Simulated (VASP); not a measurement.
Here is a VASP 6.6.1 calculation.

The input INCAR:

```
SYSTEM = PbBrF
PREC = Accurate
ENCUT = 520
EDIFF = 1E-6
ISMEAR = 1
SIGMA = 0.15
LREAL = .False.
LASPH = .True.
NELM = 60
ALGO = Fast
ISIF = 2
LWAVE = .False.
LCHARG = .False.
GGA = PE
NBANDS = 68
```

KPOINTS

```
Automatic mesh
0
Gamma
  2 4 1
  0 0 0
```

POSCAR

```
PbBrF
1.0
   -7.5728240000      0.0000000000      0.0000000000
   -0.0053560000      4.1324640000      0.0000000000
    0.0000000000      0.0000000000    -15.4578190000
Pb F Br
4 4 4
Direct
    0.8438074566      0.5828307276      0.9578945128
    0.7901685538      0.4338334224      0.6745103562
    0.2015531650      0.0185501918      0.7991309123
    0.1828603856      0.9933688473      0.5146979014
    0.9952533843      0.0204042915      0.9334490202
    0.9914381427      0.9802909354      0.6533230205
    0.0152355268      0.5011271726      0.8257190746
    0.0196741806      0.4760815823      0.5340869239
    0.3239767162      0.4989446974      0.9423282806
    0.3554420602      0.5483263738      0.6664594792
    0.6456345375      0.0876174602      0.8092430763
    0.6574075900      0.0696460998      0.5418804555
```

Potentials or basis: VASP PAW PBE potentials, release 64 (Pb_d, F, Br).

Command:

```console
$ cat potpaw_PBE.64/Pb_d/POTCAR potpaw_PBE.64/F/POTCAR potpaw_PBE.64/Br/POTCAR > POTCAR
$ mpirun -np 1 vasp_std > vasp.out
```

What does it give for the largest force?

1.956 eV/Å.

What does it give for the band gap on the k mesh?

2.17 eV, direct.

Forces in eV/Å, atoms in the order of the input:
```
Pb  -0.393 -0.802  1.439
Pb  -0.526  1.008  0.687
Pb  -0.254 -0.070 -0.694
Pb   0.640 -0.180 -1.839
F    0.374  0.484 -0.628
F   -0.700  0.239  0.011
F    0.916  0.411  0.185
F   -0.725  0.144  0.734
Br  -0.347  0.204 -0.311
Br   0.181 -0.068  0.567
Br   0.191 -0.805 -1.144
Br   0.642 -0.565  0.993
```

Caveat: spin-orbit coupling is left out, which as a rule narrows the gap of such compounds by several tenths of an eV. Expect the measured gap to be larger: semilocal functionals such as PBE lack the derivative discontinuity.

Run time: the PBE single point behind this (12 atoms in its input) took 6.6 min (wall time) on one MPI rank of Intel Xeon Platinum 8559C (Emerald Rapids). The host was shared with other jobs, which can slow a run.
